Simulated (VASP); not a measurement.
# Ga3Cu (Pm-3m) in VASP: single point with PBEsol

Aim: the single point of Ga3Cu with PBEsol.

All numbers are computed with VASP 6.6.1; they aren't measurements. Logs are shortened: lines on timing, memory, paths and dates and some standing lists are left out, and cuts for length are marked.

## Step 1: The cell of the first run

Symmetry: Pm-3m, No. 221, cubic system. Conventional cell: a = 3.994 Å, b = 3.994 Å, c = 3.994 Å, α = 90.00°, β = 90.00°, γ = 90.00°. Within 3.7 Å of Cu (site symmetry m-3m) lie 12 Ga at 2.82 Å. Ga (site symmetry 4/mmm) has 4 Cu at 2.82 Å and 8 Ga at 2.82 Å within 3.7 Å.

## Step 2: Single point, PBEsol

File INCAR:

```
PREC = Accurate ; ENCUT = 600
EDIFF = 1E-6 ; ISMEAR = 0
SIGMA = 0.1 ; LREAL = False
LASPH = True ; NELM = 120
ALGO = Normal ; ISIF = 2
LWAVE = False ; LCHARG = False
GGA = PS ; NBANDS = 33
GGA_COMPAT = False
```

File KPOINTS:

```
regular mesh
0
Gamma
  5 5 5
```

File POSCAR:

```
Ga3Cu
1.0
    3.9941314781      0.0000000000      0.0000000000
    0.0000000000      3.9941314781      0.0000000000
    0.0000000000      0.0000000000      3.9941314781
Cu Ga
1 3
Direct
    0.0000000000      0.0000000000      0.0000000000
    0.0000000000      0.5000000000      0.5000000000
    0.5000000000      0.0000000000      0.5000000000
    0.5000000000      0.5000000000      0.0000000000
```

Potentials or basis: VASP PAW PBE potentials, release 64 (Cu, Ga_d).

Launch:

```
$ cat potpaw_PBE.64/Cu/POTCAR potpaw_PBE.64/Ga_d/POTCAR > POTCAR
$ mpirun -np 1 vasp_std > vasp.out
```

OUTCAR:

```text
PREC = Accurate
   ENCUT = 600
   EDIFF = 1E-6
   ISMEAR = 0
   LREAL = False
   LASPH = True
   NELM = 120
   ISIF = 2
   GGA = PS

 ion  position               nearest neighbor table
   1  0.000  0.000  0.000-   2 2.82   3 2.82   4 2.82   2 2.82   3 2.82   2 2.82   4 2.82   2 2.82
                             3 2.82   4 2.82   3 2.82   4 2.82
   2  0.000  0.500  0.500-   1 2.82   3 2.82   4 2.82   1 2.82   4 2.82   1 2.82   3 2.82   1 2.82
                             3 2.82   4 2.82   4 2.82   3 2.82
   3  0.500  0.000  0.500-   1 2.82   2 2.82   4 2.82   1 2.82   4 2.82   2 2.82   4 2.82   4 2.82
                             1 2.82   2 2.82   1 2.82   2 2.82
   4  0.500  0.500  0.000-   1 2.82   2 2.82   3 2.82   2 2.82   3 2.82   1 2.82   3 2.82   3 2.82
                             1 2.82   2 2.82   2 2.82   1 2.82

  LATTYP: Found a simple cubic cell.
 ALAT       =     3.9941314781

  Lattice vectors:

 A1 = (   3.9941314781,   0.0000000000,   0.0000000000)
 A2 = (   0.0000000000,   3.9941314781,   0.0000000000)
 A3 = (   0.0000000000,   0.0000000000,   3.9941314781)

Analysis of symmetry for initial positions (statically):
=====================================================================
 Subroutine PRICEL returns:
 Original cell was already a primitive cell.

 Routine SETGRP: Setting up the symmetry group for a
 simple cubic supercell.

 Subroutine GETGRP returns: Found 48 space group operations
 (whereof 48 operations were pure point group operations)
 out of a pool of 48 trial point group operations.

The static configuration has the point symmetry O_h .

Analysis of symmetry for dynamics (positions and initial velocities):
=====================================================================
 Subroutine PRICEL returns:
 Original cell was already a primitive cell.

 Routine SETGRP: Setting up the symmetry group for a
 simple cubic supercell.

 Subroutine GETGRP returns: Found 48 space group operations
 (whereof 48 operations were pure point group operations)
 out of a pool of 48 trial point group operations.

The dynamic configuration has the point symmetry O_h .

 Subroutine INISYM returns: Found 48 space group operations
 (whereof 48 operations are pure point group operations),
 and found     1 'primitive' translations

----------------------------------------------------------------------------------------

                                     Primitive cell

  volume of cell :      63.7187

  direct lattice vectors                    reciprocal lattice vectors
     3.994131478  0.000000000  0.000000000     0.250367322  0.000000000  0.000000000
     0.000000000  3.994131478  0.000000000     0.000000000  0.250367322  0.000000000
     0.000000000  0.000000000  3.994131478     0.000000000  0.000000000  0.250367322

  length of vectors
     3.994131478  3.994131478  3.994131478     0.250367322  0.250367322  0.250367322

  position of ions in fractional coordinates (direct lattice)
     0.000000000  0.000000000  0.000000000
     0.000000000  0.500000000  0.500000000
     0.500000000  0.000000000  0.500000000
     0.500000000  0.500000000  0.000000000

  ion indices of the primitive-cell ions
   primitive index   ion index
                 1           1
                 2           2
                 3           3
                 4           4

----------------------------------------------------------------------------------------

 KPOINTS: regular mesh

Automatic generation of k-mesh.
 Grid dimensions read from file:
 generate k-points for:    5    5    5

 Generating k-lattice:

  Cartesian coordinates                     Fractional coordinates (reciprocal lattice)
     0.050073464  0.000000000  0.000000000     0.200000000  0.000000000  0.000000000
     0.000000000  0.050073464  0.000000000     0.000000000  0.200000000  0.000000000
     0.000000000  0.000000000  0.050073464     0.000000000  0.000000000  0.200000000

  Length of vectors
     0.050073464  0.050073464  0.050073464

  Shift w.r.t. Gamma in fractional coordinates (k-lattice)
     0.000000000  0.000000000  0.000000000

 Subroutine IBZKPT returns following result:
 ===========================================

 Found     10 irreducible k-points:

 Following reciprocal coordinates:
            Coordinates               Weight
  0.000000  0.000000  0.000000      1.000000
  0.200000  0.000000  0.000000      6.000000
  0.400000  0.000000  0.000000      6.000000
  0.200000  0.200000  0.000000     12.000000
  0.400000  0.200000  0.000000     24.000000
  0.400000  0.400000  0.000000     12.000000
  0.200000  0.200000  0.200000      8.000000
  0.400000  0.200000  0.200000     24.000000
  0.400000  0.400000  0.200000     24.000000
  0.400000  0.400000  0.400000      8.000000
   k-points           NKPTS =     10   k-points in BZ     NKDIM =     10   number of bands    NBANDS=     33
   number of dos      NEDOS =    301   number of ions     NIONS =      4
   total plane-waves  NPLWV =  32768
   dimension x,y,z NGX =    32 NGY =   32 NGZ =   32
   dimension x,y,z NGXF=    64 NGYF=   64 NGZF=   64
   ions per type =               1   3
   NGX,Y,Z   is equivalent  to a cutoff of  13.32, 13.32, 13.32 a.u.
   NGXF,Y,Z  is equivalent  to a cutoff of  26.64, 26.64, 26.64 a.u.
 SYSTEM =  unknown system
   PREC   = accura    normal or accurate (medium, high low for compatibility)
   ISTART =      0    job   : 0-new  1-cont  2-samecut
   ICHARG =      2    charge: 1-file 2-atom 10-const
   ISPIN  =      1    spin polarized calculation?
   LNONCOLLINEAR =      F non collinear calculations
   LSORBIT =      F    spin-orbit coupling
   LASPH  =      T    aspherical Exc in radial PAW
   ENCUT  =  600.0 eV  44.10 Ry    6.64 a.u.   7.98  7.98  7.98*2*pi/ulx,y,z
   NELM   =    120;   NELMIN=  2; NELMDL= -5     # of ELM steps
   EDIFF  = 0.1E-05   stopping-criterion for ELM
   LREAL  =      F    real-space projection
[... 7 lines left out ...]
   TEBEG  =    0.0;   TEEND  =   0.0 temperature during run
   PSTRESS=    0.0 pullay stress
   NELECT =      50.0000    total number of electrons
   NUPDOWN=      -1.0000    fix difference up-down
   EMIN   =  10.00;   EMAX   =-10.00  energy-range for DOS
   EFERMI =   0.00;   METHOD = LEGACY
   ISMEAR =     0;   SIGMA  =   0.10  broadening in eV -4-tet -1-fermi 0-gaus
   EFERMI_NEDOS =   21; number of points for ismear=-14 and -15
   IALGO  =     38    algorithm
   IMIX   =      4    mixing-type and parameters
     AMIX     =   0.40;   BMIX     =  1.00
     AMIX_MAG =   1.60;   BMIX_MAG =  1.00
  volume/ion in A,a.u.               =      15.93       107.50
  Fermi-wavevector in a.u.,A,eV,Ry     =   1.509996  2.853479 31.022481  2.280088
  Thomas-Fermi vector in A             =   2.620244
   LORBIT       =      0    0 simple, 1 ext, 2 COOP (PROOUT), +10 PAW based schemes
   GGA     = PS    functional components
   LHFCALC =     F    Hartree Fock is set to
   AEXX    =    0.0000 exact exchange contribution
   IVDW    =     0    specifies the selected vdW correction
   LEPSILON=     F    determine dielectric tensor
   LRPA    =     F    only Hartree local field effects (RPA)
 non-spin polarized calculation
 Gauss-broadening in eV      SIGMA  =   0.10
  energy-cutoff  :      600.00
  volume of cell :       63.72
 maximum number of plane-waves:      2146
 NGX is ok and might be reduce to    32
   NGX = 15   NGY = 15   NGZ = 15

 number of electron      50.0000022 magnetization

 Free energy of the ion-electron system (eV)
  ---------------------------------------------------
  ext. energy  EPLUGINS =         0.00000000
  ---------------------------------------------------
  free energy    TOTEN  =       -14.07836858 eV

  energy without entropy =      -14.07267177  energy(sigma->0) =      -14.07552018

 E-fermi :   6.6793     XC(G=0): -11.8446

 val. band max:        6.4607700359   @ k =   0.2000   0.2000   0.0000
 cond. band min:       6.7607259403   @ k =   0.4000   0.2000   0.0000
 fundamental gap:      0.2999559044
 Fermi energy:         6.6793101660

 k-point     1 :       0.0000    0.0000    0.0000
  band No.  band energies     occupation
      1      -8.6413      2.00000
      2      -8.5994      2.00000
      3      -8.5994      2.00000
      4      -8.5994      2.00000
      5      -8.4513      2.00000
      6      -8.4513      2.00000
[... 25 lines left out ...]
     32      13.8009      0.00000
     33      13.8009      0.00000

 k-point     2 :       0.2000    0.0000    0.0000
  band No.  band energies     occupation
      1      -8.6012      2.00000
      2      -8.5895      2.00000
      3      -8.5574      2.00000
      4      -8.5574      2.00000
      5      -8.4417      2.00000
      6      -8.4173      2.00000
[... 25 lines left out ...]
     32      13.6362      0.00000
     33      13.6362      0.00000

 k-point     3 :       0.4000    0.0000    0.0000
  band No.  band energies     occupation
      1      -8.5720      2.00000
      2      -8.5185      2.00000
      3      -8.4447      2.00000
      4      -8.4447      2.00000
      5      -8.4187      2.00000
      6      -8.3429      2.00000
[... 25 lines left out ...]
     32      14.7928      0.00000
     33      14.7928      0.00000

 k-point     4 :       0.2000    0.2000    0.0000
  band No.  band energies     occupation
      1      -8.5728      2.00000
      2      -8.5636      2.00000
      3      -8.5328      2.00000
      4      -8.5233      2.00000
      5      -8.4209      2.00000
      6      -8.3931      2.00000
[... 169 lines left out ...]
     32      13.5069      0.00000
     33      15.2673      0.00000

 k-point     9 :       0.4000    0.4000    0.2000
  band No.  band energies     occupation
      1      -8.5122      2.00000
      2      -8.4639      2.00000
      3      -8.4529      2.00000
      4      -8.4343      2.00000
      5      -8.4215      2.00000
      6      -8.3738      2.00000
[... 25 lines left out ...]
     32      15.5518      0.00000
     33      16.4618      0.00000

 k-point    10 :       0.4000    0.4000    0.4000
  band No.  band energies     occupation
      1      -8.5274      2.00000
      2      -8.4920      2.00000
      3      -8.4920      2.00000
      4      -8.4874      2.00000
      5      -8.4205      2.00000
      6      -8.4205      2.00000
[... 25 lines left out ...]
     32      17.7500      0.00000
     33      17.7506      0.00000

------------------------ aborting loop because EDIFF is reached ----------------------------------------

  FORCE on cell =-STRESS in cart. coord.  units (eV):
  Direction    XX          YY          ZZ          XY          YZ          ZX
  --------------------------------------------------------------------------------------
  -------------------------------------------------------------------------------------
  Total       -0.5917383     -0.5917383     -0.5917383      0.0000000     -0.0000000      0.0000000
  in kB      -14.8789798    -14.8789798    -14.8789798      0.0000000     -0.0000000      0.0000000
  external PRESSURE =     -14.8789798 kB  Pullay stress =       0.0000000 kB

 VOLUME and BASIS-vectors are now :
 -----------------------------------------------------------------------------
  energy-cutoff  :      600.00
  volume of cell :       63.72
      direct lattice vectors                 reciprocal lattice vectors
     3.994131478  0.000000000  0.000000000     0.250367322  0.000000000  0.000000000
     0.000000000  3.994131478  0.000000000     0.000000000  0.250367322  0.000000000
     0.000000000  0.000000000  3.994131478     0.000000000  0.000000000  0.250367322

 POSITION                                       TOTAL-FORCE (eV/Angst)
 -----------------------------------------------------------------------------------
      0.00000      0.00000      0.00000         0.000000      0.000000      0.000000
      0.00000      1.99707      1.99707         0.000000      0.000000      0.000000
      1.99707      0.00000      1.99707         0.000000      0.000000      0.000000
      1.99707      1.99707      0.00000         0.000000      0.000000      0.000000
 -----------------------------------------------------------------------------------
    total drift:                                0.000000     -0.000000     -0.000000

  FREE ENERGIE OF THE ION-ELECTRON SYSTEM (eV)
  ---------------------------------------------------
  free  energy   TOTEN  =       -14.0783685828 eV

  energy  without entropy=      -14.0726717699  energy(sigma->0) =      -14.07552018
```

It took 26 s on 1 thread of Intel Xeon 8481C, shared host; peak memory 0.18 GiB.

What came out:

| Property | Result |
| --- | --- |
| Free energy | -14.0784 eV |
| Pressure | -1.5 GPa |
| Band gap on the k mesh | zero (bands 25 and 26 overlap by 3.20 eV) |

Levels at points of the mesh, in eV from the Fermi level:
```
           k point  band 22  band 23  band 24  band 25  band 26  band 27  band 28  band 29
(0.00, 0.00, 0.00)    -2.45    -2.45    -2.45    -0.71    -0.71     0.78     5.75     5.75
```

Caveat: the PAW data sets were made with another functional, which shifts forces and pressure a little.

The gap in the log of VASP goes by the Fermi energy; the results here count the filled bands.